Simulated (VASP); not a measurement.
Level of theory: PBEsol GGA, VASP's PBE PAW potentials (set 64) (plane waves; VASP).

VASP ran on this input.

### INCAR
```
SYSTEM = H
PREC = Accurate; ENCUT = 400; LREAL = .FALSE.
LASPH = .TRUE.; ICHARG = 11
EDIFF = 1E-7; NELM = 100; ALGO = Normal
ISMEAR = 0; SIGMA = 0.05
GGA = PS
LWAVE = .FALSE.; LCHARG = .FALSE.; LORBIT = 11
```

File KPOINTS:
```
k-points along high-symmetry lines
15
Line-mode
Reciprocal
  0.000000   0.000000   0.000000 ! GAMMA
  0.500000   0.000000   0.500000 ! X

  0.500000   0.000000   0.500000 ! X
  0.625000   0.250000   0.625000 ! U

  0.375000   0.375000   0.750000 ! K
  0.000000   0.000000   0.000000 ! GAMMA

  0.000000   0.000000   0.000000 ! GAMMA
  0.500000   0.500000   0.500000 ! L

  0.500000   0.500000   0.500000 ! L
  0.500000   0.250000   0.750000 ! W

  0.500000   0.250000   0.750000 ! W
  0.500000   0.000000   0.500000 ! X
```

### POSCAR
```
H
1.5945830
  0.0000000000   0.7071068305   0.7071068305
  0.7071068305   0.0000000000   0.7071068305
  0.7071068305   0.7071068305   0.0000000000
H
1
Cartesian
  0.0000000000   0.0000000000   0.0000000000
```

POTCAR, in this order: H (PBE.64 set). Program: vasp_std. Read from the step before: CHGCAR.

What VASP printed:

File OSZICAR:
```
       N       E                     dE             d eps       ncg     rms          rms(c)
DAV:   1    -0.427470031428E+01   -0.42747E+01   -0.12261E+02   852   0.668E+01
DAV:   2    -0.428234212871E+01   -0.76418E-02   -0.76418E-02   936   0.225E+00
DAV:   3    -0.428234313060E+01   -0.10019E-05   -0.10022E-05   916   0.183E-02
DAV:   4    -0.428234313082E+01   -0.22558E-09   -0.80814E-11   968   0.408E-05
DAV:   5    -0.428234313082E+01   -0.94857E-12    0.22599E-14   740   0.252E-08
DAV:   6    -0.428234313082E+01   -0.71054E-14   -0.15346E-14   628   0.408E-10
   1 F= -.42823431E+01 E0= -.42823431E+01  d E =-.894370E-11
```

**OUTCAR**
```
 val. band max:        6.1308043589   @ k =   0.5000   0.4107   0.5893

 cond. band min:       6.7279348677   @ k =   0.4286   0.0000   0.4286



 k-point     1 :       0.0000    0.0000    0.0000
  band No.  band energies     occupation
      1     -13.6719      2.00000
      2      60.4307      0.00000
      3      75.7037      0.00000
      4      75.7037      0.00000

 k-point     2 :       0.0357    0.0000    0.0357
  band No.  band energies     occupation
      1     -13.5250      2.00000
      2      59.4957      0.00000
      3      72.9756      0.00000
      4      72.9756      0.00000

 k-point     3 :       0.0714    0.0000    0.0714
  band No.  band energies     occupation
      1     -13.0845      2.00000
      2      57.2681      0.00000
      3      69.3636      0.00000
      4      69.3636      0.00000

 k-point     4 :       0.1071    0.0000    0.1071
  band No.  band energies     occupation
      1     -12.3510      2.00000
      2      54.5352      0.00000
      3      65.9523      0.00000
      4      65.9523      0.00000

 k-point     5 :       0.1429    0.0000    0.1429
  band No.  band energies     occupation
      1     -11.3253      2.00000
      2      51.6798      0.00000
      3      62.8146      0.00000
      4      62.8146      0.00000

 k-point     6 :       0.1786    0.0000    0.1786
  band No.  band energies     occupation
      1     -10.0058      2.00000
      2      48.8326      0.00000
      3      59.9681      0.00000
      4      59.9681      0.00000

 k-point     7 :       0.2143    0.0000    0.2143
  band No.  band energies     occupation
      1      -8.3973      2.00000
      2      46.0082      0.00000
      3      57.4157      0.00000
      4      57.4157      0.00000

 k-point     8 :       0.2500    0.0000    0.2500
  band No.  band energies     occupation
      1      -6.5088      2.00000
      2      43.1244      0.00000
      3      55.1611      0.00000
...
```

The density is held fixed in this step, so its total energy and stress have no physical meaning.

The structure was generated: H was put into the fcc type (Fm-3m), which need not be its known phase. It was relaxed first. The run is without spin polarization. This crystal is a metal: with one electron per cell, its lowest band is half filled. The "val. band max" and "cond. band min" above are only the sampled energies on the path nearest the Fermi level, both in that band, and the space between them is no gap.
